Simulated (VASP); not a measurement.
# ScAl3N4 (Pm-3m) in VASP: notebook

ScAl3N4 is run at these levels: LDA; tasks: single point, relaxation of cell and atoms.

All numbers are computed with VASP 6.6.1; they aren't measurements. Logs are shortened: lines on timing, memory, paths and dates and some standing lists are left out, and cuts for length are marked.

### 1 The cell of the first run

It takes space group Pm-3m (No. 221, cubic). Conventional cell: a = 4.150 Å, b = 4.150 Å, c = 4.150 Å, α = 90.00°, β = 90.00°, γ = 90.00°. Within 2.7 Å of N (site symmetry 4/mmm) lie 4 Al at 2.07 Å and 2 Sc at 2.07 Å. N (site symmetry m-3m) has 6 Al at 2.07 Å within 2.7 Å. Al (site symmetry 4/mmm) has 6 N at 2.07 Å within 2.7 Å. Sc (site symmetry m-3m) has 6 N at 2.07 Å within 2.7 Å.

### 2 Single point, LDA

Input file INCAR:

```
  PREC = Accurate
  ENCUT = 520
  EDIFF = 1E-7
  ISMEAR = 0
  SIGMA = 0.02
  LREAL = False
  LASPH = True
  NELM = 60
  ALGO = Normal
  ISIF = 2
  LWAVE = False
  LCHARG = False
  NBANDS = 30
```

Input file KPOINTS:

```
Automatic mesh
0
Gamma
  6 6 6
```

Input file POSCAR:

```
ScAl3N4
1.0
    4.1497191395      0.0000000000      0.0000000000
    0.0000000000      4.1497191395      0.0000000000
    0.0000000000      0.0000000000      4.1497191395
N Al Sc
4 3 1
Direct
    0.5000000000      0.5000000000      0.5000000000
    0.0000000000      0.0000000000      0.5000000000
    0.0000000000      0.5000000000      0.0000000000
    0.5000000000      0.0000000000      0.0000000000
    0.0000000000      0.0000000000      0.0000000000
    0.5000000000      0.5000000000      0.0000000000
    0.5000000000      0.0000000000      0.5000000000
    0.0000000000      0.5000000000      0.5000000000
```

Potentials or basis: VASP PAW LDA potentials, release 64 (N, Al, Sc_sv).

Launch:

```console
$ cat potpaw_LDA.64/N/POTCAR potpaw_LDA.64/Al/POTCAR potpaw_LDA.64/Sc_sv/POTCAR > POTCAR
$ mpirun -np 1 vasp_std > vasp.out
```

OUTCAR:

```text
PREC = Accurate
   ENCUT = 520
   EDIFF = 1E-7
   ISMEAR = 0
   LREAL = False
   LASPH = True
   NELM = 60
   ISIF = 2

 ion  position               nearest neighbor table
   1  0.500  0.500  0.500-   6 2.07   7 2.07   8 2.07   6 2.07   7 2.07   8 2.07
   2  0.000  0.000  0.500-   5 2.07   7 2.07   8 2.07   5 2.07   8 2.07   7 2.07
   3  0.000  0.500  0.000-   5 2.07   6 2.07   8 2.07   8 2.07   5 2.07   6 2.07
   4  0.500  0.000  0.000-   5 2.07   6 2.07   7 2.07   7 2.07   6 2.07   5 2.07
   5  0.000  0.000  0.000-   2 2.07   3 2.07   4 2.07   2 2.07   3 2.07   4 2.07   6 2.93   7 2.93
                             8 2.93   7 2.93   6 2.93   8 2.93   8 2.93   8 2.93   6 2.93   7 2.93
   6  0.500  0.500  0.000-   1 2.07   3 2.07   4 2.07   1 2.07   4 2.07   3 2.07   5 2.93   7 2.93
                             8 2.93   7 2.93   5 2.93   7 2.93   7 2.93   8 2.93   5 2.93   8 2.93
   7  0.500  0.000  0.500-   1 2.07   2 2.07   4 2.07   4 2.07   1 2.07   2 2.07   5 2.93   5 2.93
                             6 2.93   6 2.93   6 2.93   8 2.93   6 2.93   8 2.93   5 2.93   8 2.93
   8  0.000  0.500  0.500-   1 2.07   2 2.07   3 2.07   3 2.07   2 2.07   1 2.07   5 2.93   5 2.93
                             6 2.93   6 2.93   5 2.93   7 2.93   5 2.93   7 2.93   6 2.93   7 2.93

  LATTYP: Found a simple cubic cell.
 ALAT       =     4.1497191395

  Lattice vectors:

 A1 = (   4.1497191395,   0.0000000000,   0.0000000000)
 A2 = (   0.0000000000,   4.1497191395,   0.0000000000)
 A3 = (   0.0000000000,   0.0000000000,   4.1497191395)

Analysis of symmetry for initial positions (statically):
=====================================================================
 Subroutine PRICEL returns:
 Original cell was already a primitive cell.

 Routine SETGRP: Setting up the symmetry group for a
 simple cubic supercell.

 Subroutine GETGRP returns: Found 48 space group operations
 (whereof 16 operations were pure point group operations)
 out of a pool of 48 trial point group operations.

The static configuration has the point symmetry D_4h.
 The point group associated with its full space group is O_h .

Analysis of symmetry for dynamics (positions and initial velocities):
=====================================================================
 Subroutine PRICEL returns:
 Original cell was already a primitive cell.

 Routine SETGRP: Setting up the symmetry group for a
 simple cubic supercell.

 Subroutine GETGRP returns: Found 48 space group operations
 (whereof 16 operations were pure point group operations)
 out of a pool of 48 trial point group operations.

The dynamic configuration has the point symmetry D_4h.
 The point group associated with its full space group is O_h .

 Subroutine INISYM returns: Found 48 space group operations
 (whereof 16 operations are pure point group operations),
 and found     1 'primitive' translations

----------------------------------------------------------------------------------------

                                     Primitive cell

  volume of cell :      71.4589

  direct lattice vectors                    reciprocal lattice vectors
     4.149719140  0.000000000  0.000000000     0.240980164  0.000000000  0.000000000
     0.000000000  4.149719140  0.000000000     0.000000000  0.240980164  0.000000000
     0.000000000  0.000000000  4.149719140     0.000000000  0.000000000  0.240980164

  length of vectors
     4.149719140  4.149719140  4.149719140     0.240980164  0.240980164  0.240980164

  position of ions in fractional coordinates (direct lattice)
     0.500000000  0.500000000  0.500000000
     0.000000000  0.000000000  0.500000000
     0.000000000  0.500000000  0.000000000
     0.500000000  0.000000000  0.000000000
     0.000000000  0.000000000  0.000000000
     0.500000000  0.500000000  0.000000000
     0.500000000  0.000000000  0.500000000
     0.000000000  0.500000000  0.500000000

  ion indices of the primitive-cell ions
   primitive index   ion index
                 1           1
                 2           2
                 3           3
                 4           4
                 5           5
                 6           6
                 7           7
                 8           8

----------------------------------------------------------------------------------------

 KPOINTS: Automatic mesh

Automatic generation of k-mesh.
 Grid dimensions read from file:
 generate k-points for:    6    6    6

 Generating k-lattice:

  Cartesian coordinates                     Fractional coordinates (reciprocal lattice)
     0.040163361  0.000000000  0.000000000     0.166666667  0.000000000  0.000000000
     0.000000000  0.040163361  0.000000000     0.000000000  0.166666667  0.000000000
     0.000000000  0.000000000  0.040163361     0.000000000  0.000000000  0.166666667

  Length of vectors
     0.040163361  0.040163361  0.040163361

  Shift w.r.t. Gamma in fractional coordinates (k-lattice)
     0.000000000  0.000000000  0.000000000

 Subroutine IBZKPT returns following result:
 ===========================================

 Found     20 irreducible k-points:

 Following reciprocal coordinates:
            Coordinates               Weight
  0.000000  0.000000  0.000000      1.000000
  0.166667  0.000000  0.000000      6.000000
  0.333333  0.000000  0.000000      6.000000
  0.500000  0.000000  0.000000      3.000000
  0.166667  0.166667  0.000000     12.000000
  0.333333  0.166667  0.000000     24.000000
[... 12 lines left out ...]
  0.500000  0.500000  0.333333      6.000000
  0.500000  0.500000  0.500000      1.000000
   k-points           NKPTS =     20   k-points in BZ     NKDIM =     20   number of bands    NBANDS=     30
   number of dos      NEDOS =    301   number of ions     NIONS =      8
   total plane-waves  NPLWV =  32768
   dimension x,y,z NGX =    32 NGY =   32 NGZ =   32
   dimension x,y,z NGXF=    64 NGYF=   64 NGZF=   64
   ions per type =               4   3   1
   NGX,Y,Z   is equivalent  to a cutoff of  12.82, 12.82, 12.82 a.u.
   NGXF,Y,Z  is equivalent  to a cutoff of  25.64, 25.64, 25.64 a.u.
 SYSTEM =  unknown system
   PREC   = accura    normal or accurate (medium, high low for compatibility)
   ISTART =      0    job   : 0-new  1-cont  2-samecut
   ICHARG =      2    charge: 1-file 2-atom 10-const
   ISPIN  =      1    spin polarized calculation?
   LNONCOLLINEAR =      F non collinear calculations
   LSORBIT =      F    spin-orbit coupling
   LASPH  =      T    aspherical Exc in radial PAW
   ENCUT  =  520.0 eV  38.22 Ry    6.18 a.u.   7.72  7.72  7.72*2*pi/ulx,y,z
   NELM   =     60;   NELMIN=  2; NELMDL= -5     # of ELM steps
   EDIFF  = 0.1E-06   stopping-criterion for ELM
   LREAL  =      F    real-space projection
   EDIFFG = 0.1E-05   stopping-criterion for IOM
   NSW    =      0    number of steps for IOM
   IBRION =     -1    ionic relax: 0-MD 1-quasi-New 2-CG
   NFREE  =      0    steps in history (QN), initial steepest desc. (CG)
   ISIF   =      2    stress and relaxation
   ISYM   =      2    0-nonsym 1-usesym 2-fastsym
   POTIM  = 0.5000    time-step for ionic-motion
   TEBEG  =    0.0;   TEEND  =   0.0 temperature during run
   PSTRESS=    0.0 pullay stress
   NELECT =      40.0000    total number of electrons
   NUPDOWN=      -1.0000    fix difference up-down
   EMIN   =  10.00;   EMAX   =-10.00  energy-range for DOS
   EFERMI =   0.00;   METHOD = LEGACY
   ISMEAR =     0;   SIGMA  =   0.02  broadening in eV -4-tet -1-fermi 0-gaus
   EFERMI_NEDOS =   21; number of points for ismear=-14 and -15
   IALGO  =     38    algorithm
   IMIX   =      4    mixing-type and parameters
     AMIX     =   0.40;   BMIX     =  1.00
     AMIX_MAG =   1.60;   BMIX_MAG =  1.00
  volume/ion in A,a.u.               =       8.93        60.28
  Fermi-wavevector in a.u.,A,eV,Ry     =   1.349199  2.549617 24.767214  1.820339
  Thomas-Fermi vector in A             =   2.476806
   LORBIT       =      0    0 simple, 1 ext, 2 COOP (PROOUT), +10 PAW based schemes
   GGA     = CA    functional components
   LHFCALC =     F    Hartree Fock is set to
   AEXX    =    0.0000 exact exchange contribution
   IVDW    =     0    specifies the selected vdW correction
   LEPSILON=     F    determine dielectric tensor
   LRPA    =     F    only Hartree local field effects (RPA)
 non-spin polarized calculation
 Gauss-broadening in eV      SIGMA  =   0.02
  energy-cutoff  :      520.00
  volume of cell :       71.46
 maximum number of plane-waves:      1956
 NGX is ok and might be reduce to    32
   NGX = 15   NGY = 15   NGZ = 15

 number of electron      39.9999986 magnetization

 Free energy of the ion-electron system (eV)
  ---------------------------------------------------
  ext. energy  EPLUGINS =         0.00000000
  ---------------------------------------------------
  free energy    TOTEN  =       -67.41752394 eV

  energy without entropy =      -67.41752394  energy(sigma->0) =      -67.41752394

 E-fermi :   9.0391     XC(G=0): -12.5616

 val. band max:        8.8770601951   @ k =   0.0000   0.0000   0.0000
 cond. band min:      10.7253574590   @ k =   0.0000   0.0000   0.0000
 fundamental gap:      1.8482972639
 Fermi energy:         9.0390600753

 k-point     1 :       0.0000    0.0000    0.0000
  band No.  band energies     occupation
      1     -37.7892      2.00000
      2     -17.0455      2.00000
      3     -17.0455      2.00000
      4     -17.0455      2.00000
      5      -7.8737      2.00000
      6      -4.7078      2.00000
[... 22 lines left out ...]
     29      16.8724      0.00000
     30      16.8724      0.00000

 k-point     2 :       0.1667    0.0000    0.0000
  band No.  band energies     occupation
      1     -37.7886      2.00000
      2     -17.0774      2.00000
      3     -17.0439      2.00000
      4     -17.0439      2.00000
      5      -7.6761      2.00000
      6      -4.8144      2.00000
[... 586 lines left out ...]
 k-point    20 :       0.5000    0.5000    0.5000
  band No.  band energies     occupation
      1     -37.7828      2.00000
      2     -17.1483      2.00000
      3     -17.1483      2.00000
      4     -17.1483      2.00000
      5      -5.4167      2.00000
      6      -4.3558      2.00000
[... 22 lines left out ...]
     29      18.3339      0.00000
     30      18.3381      0.00000

------------------------ aborting loop because EDIFF is reached ----------------------------------------

  FORCE on cell =-STRESS in cart. coord.  units (eV):
  Direction    XX          YY          ZZ          XY          YZ          ZX
  --------------------------------------------------------------------------------------
  -------------------------------------------------------------------------------------
  Total        0.5423867      0.5423867      0.5423867     -0.0000000      0.0000000      0.0000000
  in kB       12.1608388     12.1608388     12.1608388     -0.0000000      0.0000000      0.0000000
  external PRESSURE =      12.1608388 kB  Pullay stress =       0.0000000 kB

 VOLUME and BASIS-vectors are now :
 -----------------------------------------------------------------------------
  energy-cutoff  :      520.00
  volume of cell :       71.46
      direct lattice vectors                 reciprocal lattice vectors
     4.149719140  0.000000000  0.000000000     0.240980164  0.000000000  0.000000000
     0.000000000  4.149719140  0.000000000     0.000000000  0.240980164  0.000000000
     0.000000000  0.000000000  4.149719140     0.000000000  0.000000000  0.240980164

 POSITION                                       TOTAL-FORCE (eV/Angst)
 -----------------------------------------------------------------------------------
      2.07486      2.07486      2.07486         0.000000      0.000000      0.000000
      0.00000      0.00000      2.07486         0.000000      0.000000      0.000000
      0.00000      2.07486      0.00000         0.000000      0.000000      0.000000
      2.07486      0.00000      0.00000         0.000000      0.000000      0.000000
      0.00000      0.00000      0.00000         0.000000      0.000000      0.000000
      2.07486      2.07486      0.00000         0.000000      0.000000      0.000000
      2.07486      0.00000      2.07486         0.000000      0.000000      0.000000
      0.00000      2.07486      2.07486         0.000000      0.000000      0.000000
 -----------------------------------------------------------------------------------
    total drift:                                0.000000      0.000000      0.000000

  FREE ENERGIE OF THE ION-ELECTRON SYSTEM (eV)
  ---------------------------------------------------
  free  energy   TOTEN  =       -67.4175239374 eV

  energy  without entropy=      -67.4175239374  energy(sigma->0) =      -67.41752394
```

Run time: 15 s. Hardware: 1 thread of Intel Xeon 6975P-C (Granite Rapids), shared host; peak memory 0.17 GiB.

Results:

```yaml
Free_energy: -67.4175 eV
Pressure: 1.2 GPa
Band_gap_on_the_k_mesh: 1.85 eV
```

Levels at points of the mesh, in eV from the valence-band top:
| k point | band 18 | band 19 | band 20 | band 21 | band 22 | band 23 |
| --- | --- | --- | --- | --- | --- | --- |
| (0.00, 0.00, 0.00) | 0.00 | 0.00 | 0.00 | 1.85 | 1.85 | 1.85 |
| (0.50, 0.00, 0.00) | -2.28 | -0.64 | -0.64 | 2.32 | 4.89 | 4.89 |
| (0.50, 0.50, 0.00) | -1.53 | -1.49 | -1.49 | 4.98 | 4.98 | 5.43 |
| (0.50, 0.50, 0.50) | -1.52 | -1.52 | -1.52 | 4.95 | 5.54 | 5.54 |

### 3 Single point, LDA

Input file INCAR:

```
PREC     = Accurate       # precision mode
ENCUT    = 520            # plane-wave cutoff, eV
EDIFF    = 1E-6           # SCF threshold, eV
ISMEAR   = 0              # smearing method
SIGMA    = 0.01           # smearing width, eV
LREAL    = False          # projectors in reciprocal space
LASPH    = True           # aspherical terms in the spheres
NELM     = 80             # most SCF steps
ALGO     = Normal         # electronic algorithm
ISIF     = 2              # what is computed and relaxed
LWAVE    = False          # write WAVECAR
LCHARG   = True           # write CHGCAR
LELF     = True           # ELF
LVHAR    = True         
NBANDS   = 30             # bands
```

KPOINTS is that of step 2.

POSCAR: that of step 2 with these lines changed.

```diff
@@ -2,5 +2,5 @@
 1.0
-    4.1497191395      0.0000000000      0.0000000000
-    0.0000000000      4.1497191395      0.0000000000
-    0.0000000000      0.0000000000      4.1497191395
+    4.1495653532      0.0000000000      0.0000000000
+    0.0000000000      4.1495653532      0.0000000000
+    0.0000000000      0.0000000000      4.1495653532
 N Al Sc
```

Potentials or basis: VASP PAW LDA potentials, release 64 (N, Al, Sc_sv).

Launch:

```console
$ cat potpaw_LDA.64/N/POTCAR potpaw_LDA.64/Al/POTCAR potpaw_LDA.64/Sc_sv/POTCAR > POTCAR
$ mpirun -np 1 vasp_std > vasp.out
```

Wall time 14 s (1 thread of Intel Xeon 6975P-C (Granite Rapids), shared host); peak memory 0.17 GiB.

The run converged. Its results:

* Free energy: -67.4175 eV
* Pressure: 1.2 GPa
* Band gap on the k mesh: 1.85 eV

Levels at points of the mesh, in eV from the valence-band top:
| k point | band 18 | band 19 | band 20 | band 21 | band 22 | band 23 |
| --- | --- | --- | --- | --- | --- | --- |
| (0.00, 0.00, 0.00) | 0.00 | 0.00 | 0.00 | 1.85 | 1.85 | 1.85 |
| (0.50, 0.00, 0.00) | -2.28 | -0.64 | -0.64 | 2.32 | 4.89 | 4.89 |
| (0.50, 0.50, 0.00) | -1.53 | -1.49 | -1.49 | 4.98 | 4.98 | 5.43 |
| (0.50, 0.50, 0.50) | -1.52 | -1.52 | -1.52 | 4.95 | 5.54 | 5.54 |

(Part 1 of 2 ends here.)
